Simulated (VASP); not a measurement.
Given:

```
CELL_PARAMETERS angstrom
      3.43334     0.00000     0.00000
      0.00000     4.85547     0.00000
      0.00000     0.00000    25.22461
ATOMIC_POSITIONS crystal
  Y  0.00000 0.00000 0.32986
  Y  0.50000 0.50000 0.39792
  Y  0.00000 0.00000 0.46597
  Y  0.50000 0.50000 0.53403
  Y  0.00000 0.00000 0.60208
  Y  0.50000 0.50000 0.67014
  N  0.50000 0.00000 0.39792
  N  0.00000 0.50000 0.32986
  N  0.50000 0.00000 0.53403
  N  0.00000 0.50000 0.46597
  N  0.50000 0.00000 0.67014
  N  0.00000 0.50000 0.60208
```

Computed with PBEsol GGA, VASP's PBE PAW potentials (set 64) (plane waves; VASP 6.6.1). Numerical set-up: PREC = Normal, EDIFF = 1E-5, 450 eV cut-off, 6×4×1 Γ-centred mesh, Gaussian smearing of 0.050 eV, potentials Y_sv N.

The cell is held fixed, and only the ions move.

Q: The ions are relaxed. Predict the relaxed structure.

A: 
```
CELL_PARAMETERS angstrom
      3.43334     0.00000     0.00000
      0.00000     4.85547     0.00000
      0.00000     0.00000    25.22461
ATOMIC_POSITIONS crystal
  Y  0.00000 0.00000 0.33393
  Y  0.50000 0.50000 0.39448
  Y  0.00000 0.00000 0.46791
  Y  0.50000 0.50000 0.53209
  Y  0.00000 0.00000 0.60552
  Y  0.50000 0.50000 0.66607
  N  0.50000 0.00000 0.39161
  N  0.00000 0.50000 0.33767
  N  0.50000 0.00000 0.52960
  N  0.00000 0.50000 0.47040
  N  0.50000 0.00000 0.66233
  N  0.00000 0.50000 0.60839
```

Q: How much energy does the relaxation gain?

A: The energy (σ→0) changes by -73.5 meV/atom, in 14 ionic steps.

| step | E(σ→0) (eV) | max force (eV/Å) | pressure (GPa) | volume (Å³) |
|---|---|---|---|---|
| 1 | -109.1357 | 1.514 | -2.93 | 420.51 |
| 2 | -109.7065 | 0.926 | -2.17 | 420.51 |
| 3 | -109.9153 | 0.471 | -0.96 | 420.51 |
| 4 | -109.9855 | 0.266 | -0.80 | 420.51 |
| 5 | -109.9916 | 0.378 | -0.73 | 420.51 |
| 6 | -110.0109 | 0.161 | -0.72 | 420.51 |
| 7 | -110.0140 | 0.114 | -0.73 | 420.51 |
| 8 | -110.0153 | 0.088 | -0.70 | 420.51 |
| 9 | -110.0155 | 0.057 | -0.71 | 420.51 |
| 10 | -110.0161 | 0.041 | -0.68 | 420.51 |
| 11 | -110.0171 | 0.043 | -0.63 | 420.51 |
| 12 | -110.0171 | 0.047 | -0.61 | 420.51 |
| 13 | -110.0172 | 0.038 | -0.54 | 420.51 |
| 14 | -110.0173 | 0.014 | -0.57 | 420.51 |

The cell is a thin slab with vacuum, built from YN (rock salt): (110) face.
